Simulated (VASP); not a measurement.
Calculation: PBEsol GGA, VASP's PBE PAW potentials (set 64) (plane waves; VASP). For the alloy's cell: Settings: 520 eV cut-off, 8×8×8 Γ-centred mesh, tetrahedra with Blöchl corrections, potentials Zr_sv C Nb_sv.

| end member | E (eV/atom) | V (Å³/atom) | gap (eV) |
|---|---|---|---|
| NbC (rock salt) | -10.9286 | 11.00 | 0.00 |
| ZrC (rock salt) | -10.2863 | 12.75 | 0.00 |

An ordered cell with a fraction 0.75 of the second end member relaxes to

```yaml
crystal:
  lattice:
    - [4.61089, 0.00000, 0.00000]
    - [0.00000, 4.61089, 0.00000]
    - [0.00000, 0.00000, 4.61089]
  atoms:
    - { symbol: Zr, position: [0.00000, 0.00000, 0.00000] }
    - { symbol: Zr, position: [0.50000, 0.50000, 0.00000] }
    - { symbol: Zr, position: [0.50000, 0.00000, 0.50000] }
    - { symbol: C, position: [0.50000, 0.50000, 0.50000] }
    - { symbol: C, position: [0.00000, 0.00000, 0.50000] }
    - { symbol: C, position: [0.00000, 0.50000, 0.00000] }
    - { symbol: C, position: [0.50000, 0.00000, 0.00000] }
    - { symbol: Nb, position: [0.00000, 0.50000, 0.50000] }
```

Q: Estimate the mixing energy, the deviation from a linear volume and the gap.

A: Its energy is -10.4475 eV/atom, so the mixing energy is about -1 meV/atom. That is close to zero, and its sign isn't settled, since the end members were run on other k-meshes (16×16×16 for NbC, 15×15×15 for ZrC, in two-atom cells). The volume of 12.25 Å³/atom lies -0.5 % from the linear mean. The cell is without a gap at this level.
